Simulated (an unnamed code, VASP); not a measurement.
# Cross-check of In2O between VASP and the unnamed code

Aim: how closely do two programs agree when they are given the same cell, functional and k mesh? The cell is generated by rule, not measured, and may not be a known phase. The cell is taken from a series of runs on this material, whose earlier steps may have relaxed, scaled, displaced or heated it; both programs get it as it stands.

Program: the unnamed code. Level of theory: plane waves, with VASP 6.6.1 beside it; PBE with D4. Results are calculated unless marked as measured.

The structure was built from a prototype and need not be the compound's stable phase.

### 1. Starting point

The structure is orthorhombic, space group Cmmm (No. 65). Conventional cell: a = 5.517 Å, b = 8.435 Å, c = 3.145 Å, α = 90.00°, β = 90.00°, γ = 90.00°. Nearest to In lie 2 O at 2.26 Å. Nearest to O lie 4 In at 2.26 Å. Farther neighbours and most contacts between anions are not listed.

### 2. VASP: relaxation of cell and atoms, PBE with D4

The relaxed volume is the usual yardstick between codes: in a stiff, nearly cubic crystal its relative difference is about their pressure difference at one cell divided by the bulk modulus.

Lines of VASP's logs that name or quote its potential files are left out.

File INCAR:

```
SYSTEM = In2O
PREC = Accurate
ENCUT = 600
EDIFF = 1E-07
NELM = 120
ISMEAR = 1
SIGMA = 0.2
LREAL = .FALSE.
ALGO = Normal
GGA = PE
IVDW = 13
NBANDS = 22
LORBIT = 11
LWAVE = .FALSE.
LCHARG = .FALSE.
ISIF = 3
IBRION = 2
NSW = 80
EDIFFG = -0.005
LASPH = .TRUE.
GGA_COMPAT = .FALSE.
NELMIN = 4
KPAR = 2
```

File POSCAR:

```
In2O
1.0
    2.7586940000     -4.2172800000      0.0000000000
    2.7586940000      4.2172800000      0.0000000000
    0.0000000000      0.0000000000      3.1447730000
In O
2 1
Direct
    0.8072908367      0.1927091633      0.5000001590
    0.1927091633      0.8072908367      0.5000001590
    0.0000000000      0.0000000000      0.0000000000
```

File KPOINTS:

```
Automatic mesh
0
Gamma
10 10 14
0 0 0
```

PAW data sets: In_d and O (PBE family, release 64).

On the command line:

```bash
$ mpirun -np 2 vasp_std
```

Numbers of over 12 decimals in the logs are rounded to 6 here.

Log:

```text
[banner, memory and clock lines left out]
running    2 mpi-ranks, on    1 nodes
 distrk:  each k-point on    1 cores,    2 groups
 distr:  one band on    1 cores,    1 groups

 POSCAR found type information on POSCAR InO
 POSCAR found :  2 types and       3 ions
 LDA part: xc-table for (Slater+PW92), standard interpolation
 POSCAR, INCAR and KPOINTS ok, starting setup
 FFT: planning ... GRIDC
 FFT: planning ... GRID_SOFT
 FFT: planning ... GRID
 WAVECAR not read
 entering main loop
       N       E                     dE             d eps       ncg     rms          rms(c)
DAV:   1     0.294286415658E+03    0.29429E+03   -0.16793E+04 10918   0.204E+03
DAV:   2     0.226889626077E+02   -0.27160E+03   -0.25640E+03 11188   0.445E+02
DAV:   3    -0.128634778071E+02   -0.35552E+02   -0.34186E+02 14284   0.161E+02
DAV:   4    -0.142878735782E+02   -0.14244E+01   -0.14211E+01 12334   0.338E+01
DAV:   5    -0.143380471871E+02   -0.50174E-01   -0.50166E-01 16296   0.617E+00    0.980E+00
DAV:   6    -0.121848758679E+02    0.21532E+01   -0.90916E+00 16972   0.327E+01    0.693E+00
DAV:   7    -0.120349654386E+02    0.14991E+00   -0.10583E+00 14536   0.913E+00    0.221E+00
DAV:   8    -0.120247812622E+02    0.10184E-01   -0.22608E-01 12598   0.289E+00    0.743E-01
DAV:   9    -0.120217425134E+02    0.30387E-02   -0.18911E-02 18366   0.163E+00    0.440E-01
DAV:  10    -0.120232571477E+02   -0.15146E-02   -0.76411E-03 16762   0.113E+00    0.149E-01
DAV:  11    -0.120228366352E+02    0.42051E-03   -0.17699E-03 17398   0.554E-01    0.501E-02
DAV:  12    -0.120229622767E+02   -0.12564E-03   -0.49941E-04 13678   0.158E-01    0.209E-02
DAV:  13    -0.120229699042E+02   -0.76275E-05   -0.44479E-05 15352   0.450E-02    0.119E-02
DAV:  14    -0.120229706556E+02   -0.75145E-06   -0.66695E-06 14886   0.221E-02    0.345E-03
DAV:  15    -0.120229707369E+02   -0.81322E-07   -0.19202E-06 14614   0.853E-03    0.155E-03
DAV:  16    -0.120229707670E+02   -0.30060E-07   -0.95715E-08  9490   0.379E-03
   1 F= -.12720804E+02 E0= -.12720858E+02  d E =-.127208E+02
[... from here on, the cycles between the ionic steps are left out ...]
   2 F= -.12720962E+02 E0= -.12721008E+02  d E =-.158012E-03
   3 F= -.12720996E+02 E0= -.12721044E+02  d E =-.191409E-03
   9 F= -.12721089E+02 E0= -.12721113E+02  d E =-.190817E-04
  10 F= -.12721092E+02 E0= -.12721116E+02  d E =-.294436E-05
  11 F= -.12721100E+02 E0= -.12721122E+02  d E =-.106939E-04
  12 F= -.12721110E+02 E0= -.12721130E+02  d E =-.204906E-04
  13 F= -.12721114E+02 E0= -.12721130E+02  d E =-.246250E-04
  14 F= -.12721129E+02 E0= -.12721141E+02  d E =-.151232E-04
  15 F= -.12721155E+02 E0= -.12721157E+02  d E =-.407141E-04
  16 F= -.12721127E+02 E0= -.12721112E+02  d E =-.129609E-04
  17 F= -.12721150E+02 E0= -.12721147E+02  d E =-.358730E-04
 curvature:  -0.88 expect dE=-0.163E-04 dE for cont linesearch -0.609E-10
 trial: gam= 0.17888 g(F)=  0.294E-05 g(S)=  0.154E-04 ort =-0.113E-06 (trialstep = 0.837E+00)
 search vector abs. value=  0.243E-04
 bond charge predicted
       N       E                     dE             d eps       ncg     rms          rms(c)
DAV:   1    -0.120242342413E+02    0.28351E-03   -0.52237E-03 14112   0.102E+00    0.837E-02
DAV:   2    -0.120241225098E+02    0.11173E-03   -0.43433E-04 15380   0.275E-01    0.265E-02
DAV:   3    -0.120241070303E+02    0.15479E-04   -0.54079E-05 16998   0.131E-01    0.127E-02
DAV:   4    -0.120241059083E+02    0.11220E-05   -0.79750E-06 16756   0.338E-02    0.965E-03
DAV:   5    -0.120241066664E+02   -0.75806E-06   -0.91963E-07 11654   0.730E-03    0.419E-03
DAV:   6    -0.120241072849E+02   -0.61846E-06   -0.16572E-07 10626   0.625E-03    0.102E-03
DAV:   7    -0.120241073771E+02   -0.92286E-07   -0.56225E-08  5828   0.271E-03
  18 F= -.12721157E+02 E0= -.12721151E+02  d E =-.767802E-05
 trial-energy change:   -0.000008  1 .order   -0.000005   -0.000015    0.000006
 step:   0.6954(harm=  0.5924)  dis= 0.00034  next Energy=   -12.721158 (dE=-0.820E-05)
 reached required accuracy - stopping structural energy minimisation
```

OUTCAR, selected parts (step 2):

```text
ion  position               nearest neighbor table
   1  0.807  0.193  0.500-   3 2.26   3 2.26   2 2.92   2 2.92   2 3.25
   2  0.193  0.807  0.500-   3 2.26   3 2.26   1 2.92   1 2.92   1 3.25
   3  0.000  0.000  0.000-   1 2.26   2 2.26   1 2.26   2 2.26

  LATTYP: Found a base centered orthorhombic cell.
 ALAT       =     5.5173880000
 B/A-ratio  =     1.5287233742
 C/A-ratio  =     0.5699749592

 Subroutine GETGRP returns: Found  8 space group operations
 (whereof  8 operations were pure point group operations)

The static configuration has the point symmetry D_2h.

 Found    248 irreducible k-points:

   k-points           NKPTS =    248   k-points in BZ     NKDIM =    248   number of bands    NBANDS=     22

   dimension x,y,z NGX =    40 NGY =   40 NGZ =   28
   dimension x,y,z NGXF=    80 NGYF=   80 NGZF=   56

   ENCUT  =  600.0 eV  44.10 Ry    6.64 a.u.  10.06 10.06  6.28*2*pi/ulx,y,z

   NELECT =      32.0000    total number of electrons

 k-points in reciprocal lattice and weights: Automatic mesh
   0.00000000  0.00000000  0.00000000       0.001
   0.10000000  0.00000000  0.00000000       0.003
   0.20000000  0.00000000  0.00000000       0.003
   0.30000000 -0.00000000  0.00000000       0.003
   0.40000000 -0.00000000  0.00000000       0.003
   0.50000000 -0.00000000  0.00000000       0.001
   0.10000000  0.10000000  0.00000000       0.001
   0.20000000  0.10000000  0.00000000       0.003
   0.30000000  0.10000000  0.00000000       0.003
[...]
-0.40000000  0.40000000  0.50000000       0.001
   0.50000000  0.50000000  0.50000000       0.001

 average (electrostatic) potential at core
       1 -96.3595       2 -96.3595       3 -70.6673

 E-fermi :   4.9547

 k-point     1 :       0.0000    0.0000    0.0000
  band No.  band energies     occupation
    ...
     12      -1.7908      2.00000
     13      -0.8801      2.00000
     14       1.6619      2.00000
     15       1.7958      2.00000
     16       3.6935      2.00000
     17       5.1422     -0.03475
     18       9.0480      0.00000
     19       9.7930      0.00000
     20      10.1336      0.00000
     21      11.1727      0.00000
    ...

 k-point     2 :       0.1000    0.0000    0.0000
  band No.  band energies     occupation
    ...
     12      -1.8583      2.00000
     13      -0.8209      2.00000
     14       1.6305      2.00000
     15       1.7992      2.00000
     16       3.4206      2.00000
     17       5.6050     -0.00004
     18       8.6801     -0.00000
     19       9.5148      0.00000
     20      10.6922      0.00000
     21      11.5023      0.00000
    ...

 k-point     3 :       0.2000    0.0000    0.0000
  band No.  band energies     occupation
    ...
     12      -2.0072      2.00000
     13      -0.6920      2.00000
     14       1.5046      2.00000
     15       1.8082      2.00000
     16       3.0883      2.00000
     17       6.5218     -0.00000
     18       8.0501     -0.00000
     19       9.2640      0.00000
     20      11.5492      0.00000
     21      12.2354      0.00000
    ...

  DFT-D4 for vdW energy calculation

  Edisp (eV):   -0.69705

  Total      -0.00285     0.00889     0.00780     0.00000     0.00000     0.00000
  in kB      -0.06227     0.19446     0.17063     0.00000     0.00000     0.00000
  external pressure =        0.10 kB  Pullay stress =        0.00 kB

  energy-cutoff  :      600.00
  volume of cell :       73.21
      direct lattice vectors                 reciprocal lattice vectors
     2.742781433 -4.241732600  0.000000000     0.182296699 -0.117876360  0.000000000
     2.742781433  4.241732600  0.000000000     0.182296699  0.117876360  0.000000000
     0.000000000  0.000000000  3.146350058     0.000000000  0.000000000  0.317828589

 POSITION                                       TOTAL-FORCE (eV/Angst)
 -----------------------------------------------------------------------------------
      2.74278     -2.61444      1.57318        -0.000000      0.003766      0.000000
      2.74278      2.61444      1.57318        -0.000000     -0.003766      0.000000
      0.00000      0.00000      0.00000         0.000000     -0.000000      0.000000
 -----------------------------------------------------------------------------------
    total drift:                                0.000000      0.000000     -0.000335

  FREE ENERGIE OF THE ION-ELECTRON SYSTEM (eV)
  ---------------------------------------------------
  free  energy   TOTEN  =       -12.7211573490 eV

  energy  without entropy=      -12.7211397219  energy(sigma->0) =      -12.72115147

 reached required accuracy - stopping structural energy minimisation

 total charge
# of ion       s       p       d       tot
------------------------------------------
    1        0.932   0.539   9.890  11.361
    2        0.932   0.539   9.890  11.361
    3        1.572   3.372   0.000   4.944
--------------------------------------------------
tot          3.436   4.451  19.780  27.666

[... 3 further parts left out ...]
```

### 3. The unnamed code: relaxation of cell and atoms, PBE with D4

The unnamed code runs on its default PAW (the set named soft_2) files.

The same cell, functional, mesh and smearing now go to the unnamed code, which takes its cutoff from its data sets.

File input.yaml:

```yaml
crystal:
  lattice:
    - [2.7586943062, -4.2172803355, 0.0]
    - [2.7586943062, 4.2172803355, 0.0]
    - [0.0, 0.0, 3.1447731063]
  atoms:
    - { symbol: In, position: [0.807290805, 0.192709195, 0.5] }
    - { symbol: In, position: [0.192709195, 0.807290805, 0.5] }
    - { symbol: O, position: [0.0, 0.0, 0.0] }
kpoints:
  mp_grid: { grid: [10, 10, 14] }
hamiltonian:
  xc: pbe
  dispersion: d4
scf:
  occupations: { method: methfessel_paxton, width: 0.2 }
output:
  forces: true
  stress: true
  eigenvalues: true
relax:
  adjacent_minimum: "off"
  f_tol: 0.001
  max_steps: 60
  cell: { stress_tol: 0.01 }
```

On the command line:

```bash
$ dft run input.yaml --threads 8 --pin off --max-ram 14336MiB --backend cpu --events-out ev --progress --plain --runs-dir out
```

Log:

```text
Engine: dft, x86_64-unknown-linux-gnu
Pseudopotentials: kind: paw
Pseudopotential: In, paw, valence charge 13, recommended cutoff 420 eV (normal), In.paw
Pseudopotential: O, paw, valence charge 6, recommended cutoff 420 eV (normal), O.paw
Functional definition: PBE
  parameter kappa = 0.804
  parameter beta = 0.066725
  exchange = pbe_x(kappa = kappa, mu = beta*pi^2/3)
  correlation = pbe_c(beta = beta)
Crystal: 3 atoms, lattice volume = 73.174 Å³
Basis set: ecut = 420 eV, 1441 PW (Γ), exchange–correlation on 72×72×48 points (8 copies of the dense FFT grid, shifted against one another)
Bands: 20, of which v1, the nominal top of the filled ones, is band 16 counted from 1 (15 counted from 0)
Symmetry: 8 space group operations
Space group: Cmmm (ITA 65), of the structure as read, at distance tolerance 4.2e-5 Å
k-points: 248 of 1400
Non-local potential: In, projectors of the file, l = 0: 2, l = 1: 2, l = 2: 2, l = 3: 2
Non-local potential: O, projectors of the file, l = 0: 2, l = 1: 2, l = 2: 1
PAW form: soft (Blöchl's): semilocal exchange-correlation on the pseudo side does not see the compensation charge
PAW one-centre angular grid: In, 590 points (default); XC on 64 Gauss nodes
PAW one-centre angular grid: O, 110 points (default); XC on 64 Gauss nodes
Initial density: superposition of atomic densities (neutral atoms: chi_scale 0, normalization atom), corrected by the library's trained network
Initial wavefunctions: pseudopotential atomic-orbital guess
Functional: x = pbe(κ = 0.804, μ = 0.219515), c = pbe(β = 0.066725)
SCF iter   1: F=—  HF=-11763.257539 eV  |F-HF|=—  |Δ(HF+E_count)|=         —  Δρ=2.84e-3  dr2=9.62e-3  ethr=1.77e-3  ⟨swp⟩=5.2  Hψ=21670  notcnv=0
preconditioner: auto → Kerker (q_TF=auto, 2.377 Å⁻¹)  [metal: Δε(μ)=0.011 eV  Ē_g=15.058 eV  σ=0.200 eV  W_gap=0.05  n_scr=10 (ndim 8)  ℏωp=24.6 eV  f_vac=0.140  D(μ)=0.55/eV (n_scr^D=0)]
SCF iter   2: F=—  HF=-11763.256704 eV  |F-HF|=—  |Δ(HF+E_count)|=   8.36e-4  S|Δr|=    0.00e0  Δρ=1.58e-3  dr2=2.96e-3  ethr=3.01e-5  ⟨swp⟩=1.9  Hψ=7578  notcnv=0
SCF iter   3: F=—  HF=-11763.256505 eV  |F-HF|=—  |Δ(HF+E_count)|=   1.99e-4  S|Δr|=    0.00e0  Δρ=9.30e-4  dr2=1.38e-3  ethr=9.24e-6  ⟨swp⟩=2.3  Hψ=7085  notcnv=0
SCF iter   4: F=—  HF=-11763.256322 eV  |F-HF|=—  |Δ(HF+E_count)|=   1.82e-4  S|Δr|=    0.00e0  Δρ=2.91e-4  dr2=1.18e-4  ethr=4.32e-6  ⟨swp⟩=2.5  Hψ=6549  notcnv=0
SCF iter   5: F=—  HF=-11763.256365 eV  |F-HF|=—  |Δ(HF+E_count)|=   4.23e-5  S|Δr|=    0.00e0  Δρ=1.06e-4  dr2=1.74e-5  ethr=3.69e-7  ⟨swp⟩=2.0  Hψ=6206  notcnv=0
SCF iter   6: F=—  HF=-11763.256388 eV  |F-HF|=—  |Δ(HF+E_count)|=   2.36e-5  S|Δr|=    0.00e0  Δρ=4.14e-5  dr2=3.51e-6  ethr=5.42e-8  ⟨swp⟩=2.0  Hψ=6218  notcnv=0
SCF iter   7: F=—  HF=-11763.256391 eV  |F-HF|=—  |Δ(HF+E_count)|=   3.15e-6  S|Δr|=    0.00e0  Δρ=1.83e-5  dr2=7.02e-7  ethr=1.10e-8  ⟨swp⟩=2.0  Hψ=6221  notcnv=0
SCF iter   8: F=—  HF=-11763.256392 eV  |F-HF|=—  |Δ(HF+E_count)|=   8.71e-7  S|Δr|=    0.00e0  Δρ=8.60e-6  dr2=1.24e-7  ethr=2.19e-9  ⟨swp⟩=2.0  Hψ=6224  notcnv=0
SCF iter   9: F=-11763.256392 eV  HF=-11763.256392 eV  |F-HF|=1.15e-8  |Δ(HF+E_count)|=   1.51e-7  S|Δr|=    0.00e0  Δρ=3.14e-6  dr2=7.67e-9  ethr=3.13e-10  ⟨swp⟩=5.8  Hψ=22266  notcnv=0
SCF 1 converged in 9 iterations: F = -11763.256392 eV  dr2 = 7.67e-9
  greatest PAW one-centre occupation: 0.983 electrons in one spin orbital (limit 2), on the In atom at site 1 (counted from 0), in its partial waves of l = 2
relax step   1: F+E_penalty+E_count = -11763.25639248 eV  Δ(F+E_penalty+E_count) = +0.000e0 eV  max|allowed force component| = 1.020e-3 eV/Å  Δτ_max = 0.0000 Å  P = +0.005 GPa  Ω = 73.174 Å³  (9 SCF iters, dr2 threshold 1.00e-7 eV, accepted)
[...]
relax step   7: F+E_penalty+E_count = -11763.25676130 eV  Δ(F+E_penalty+E_count) = -1.769e-4 eV  max|allowed force component| = 2.337e-4 eV/Å  Δτ_max = 0.0000 Å  P = +0.001 GPa  Ω = 73.299 Å³  stress off target by 1.21e-2 GPa  SCF on the basis re-selected at this cell (its energy is not comparable with the rows above)  (7 SCF iters)
[...]
relax step   8: F+E_penalty+E_count = -11763.25673932 eV  Δ(F+E_penalty+E_count) = +2.198e-5 eV  max|allowed force component| = 1.563e-4 eV/Å  Δτ_max = 0.0013 Å  P = +0.000 GPa  Ω = 73.321 Å³  energy of the carried Pulay correction = -2.560e-5 eV  (7 SCF iters, dr2 threshold 3.63e-10 eV, accepted)
[...]
relax step   9: F+E_penalty+E_count = -11763.25676769 eV  Δ(F+E_penalty+E_count) = -2.837e-5 eV  max|allowed force component| = 1.223e-4 eV/Å  Δτ_max = 0.0000 Å  P = +0.000 GPa  Ω = 73.321 Å³  stress off target by 2.80e-3 GPa  SCF on the basis re-selected at this cell (its energy is not comparable with the rows above)  (7 SCF iters)
basis re-selected at this cell: Δ(F+E_penalty+E_count) = -2.837e-5 eV, ΔP = +0.000 GPa vs the last step (what re-selecting the basis moved, of the pressure what is left beyond the Pulay correction that the steps carried, after the strain that the cell walked since its last selection, with what the two solves' SCF thresholds leave and, on support functions, any second-order correction that the steps lacked; it is no m [...]
SCF converged after 7 iterations
Stability not checked: this state was not tested for a lower state beside it, because cold or Methfessel-Paxton smearing, or corrected tetrahedra, fill the levels in a way that the test cannot read (fill_not_monotonic; see scf.lower_state_search)
Free energy (F): -11763.256768 eV
Harris-Foulkes:  -11763.256768 eV  (|F-HF|=3.64e-12)
Internal energy: -11763.256704 eV  (E = F + TS)
E sigma→0 (E₀):  -11763.256752 eV
Entropy (-TS):   -0.000064 eV (-0.021 meV/atom)
Fermi energy:    7.219226 eV
Step filling:    the computed levels leave a gap of 0.0275 eV = 0.1 smearing widths at the electron count; against every level under it full and every level over it empty, smearing changes F+E_penalty+E_count by -0.127 meV and its σ→0 estimate by -0.111 meV
--- Per-component energies (eV) ---
  E_band       = -136.284245
  E_kinetic    = 658.216423
  E_local      = -3233.880003  (includes V_loc(G=0)·N_el)
  E_nonlocal   = 782.273180
  E_hartree    = 1293.984814
  E_xc         = -504.432738
  E_vxc        = -292.515991  (∫ρ·V_xc dr)
  E_paw        = -8465.348377  (= ΣΔE_a)
  E_vpaw       = -638.349892  (= ΣTr[D̂ρ^β])
  E_aug_tail   = 0.002433  (compensation charges beyond the density's cutoff)
  E_ewald      = -2293.376356
  E_disp       = -0.696080  (pairwise vdW)
  E_smearing   = -0.000064  (= −TS)
  E_closure    = 0.000000  (closes the sum)
  Σ components = -11763.256768   (vs F -11763.256768, Δ=0.00e0)
--- Forces (eV/Å), atoms counted from 1 ---
  atom   1  In     0.00000000     0.00012225    -0.00000000
  atom   2  In     0.00000000    -0.00012225     0.00000000
  atom   3  O      0.00000000     0.00000000     0.00000000
  max |Σ_I F_I| component: 1.23e-32 eV/Å
--- Stress (GPa, compression-positive) ---
       -0.002460       0.000000      -0.000000
        0.000000       0.002803       0.000000
       -0.000000       0.000000       0.000293
  P = ⅓ Tr σ = 0.0002 GPa (0.002 kbar)
--- Band table (eV; the first three rows and the last of 248) ---
  k-point 0: bands = [... 12 lower, 1.3658, 3.9070, 4.0458, 5.9616, 7.4022, 11.3121, 12.0275, 12.3677]
  k-point 1: bands = [... 12 lower, 1.4156, 3.9249, 3.9313, 6.0460, 7.4748, 11.5211, 11.9851, 12.4438]
  k-point 2: bands = [... 12 lower, 1.5608, 3.6532, 4.0005, 6.2935, 7.6844, 11.8513, 12.0589, 12.6117]
  k-point 247: bands = [... 12 lower, 1.9881, 3.2990, 4.4189, 7.5718, 8.5781, 9.5801, 10.0685, 11.4020]
--- Relaxed structure (7 steps of the walk, 7 accepted, 2 SCFs on fresh bases) ---
  F+E_penalty+E_count = -11763.25676769 eV   max|allowed force component| = 1.223e-4 eV/Å   (the final SCF, on the basis selected at the relaxed cell)
  cell:  # Å, volume = 73.3206 Å³
    - [2.740477, -4.253090, 0]
    - [2.740477, 4.253090, 0]
    - [0, 0, 3.145321]
  atoms:
    - { symbol: In, position: [0.808844, 0.191156, 0.500000] }
    - { symbol: In, position: [0.191156, 0.808844, 0.500000] }
    - { symbol: O, position: [0, 0, 0] }
```

It took 17 s on 8 threads of Intel Xeon Platinum 8488C (Sapphire Rapids), shared host; peak memory 0.74 GiB.

### 4. Side by side

Known differences besides the potentials themselves: the cutoff is 420 eV in the unnamed code and 600 eV in VASP; the unnamed code adds a Pulay correction to the stress that steers its cell, VASP none. Total energies have different zeros and are not compared.

The two programs side by side:

| quantity | unnamed code | VASP | difference |
| --- | --- | --- | --- |
| volume (Å³) | 73.32 | 73.21 | +0.15 % |
| edge a after relaxation, in the typed setting (Å) | 5.059 | 5.051 | +0.16 % |
| edge c after relaxation, in the typed setting (Å) | 3.145 | 3.146 | -0.03 % |

### 5. Outcome

```yaml
difference_in_edge_a_after_relaxation_in_the_typed_setting_relaxation_of_cell_and_atoms_pbe_with_d4: 0.16 %
```

**Reading.** The difference in edge a after relaxation, in the typed setting is 0.16 % (relaxation of cell and atoms, PBE with D4), within the 1.2 % picked in this series as the mark of a large difference, as far as the stopping tolerances let one tell. How closely two codes agree says nothing of how well the functional describes the real material.

[Lines on the potential files, build, host, timing and source positions are cut from VASP's logs without a mark.]

[Logs are printed without paths, hosts, clocks, repeated set-up lines and the standing remarks that a program may print on its own settings, such as how far it seeks lower states.]

[Hosts, paths, dates, database ids (printed as entryN), source tags and the programs' standing remarks are cut or masked in the printed files.]

[VASP runs that did not converge can be left out without a line of their own.]
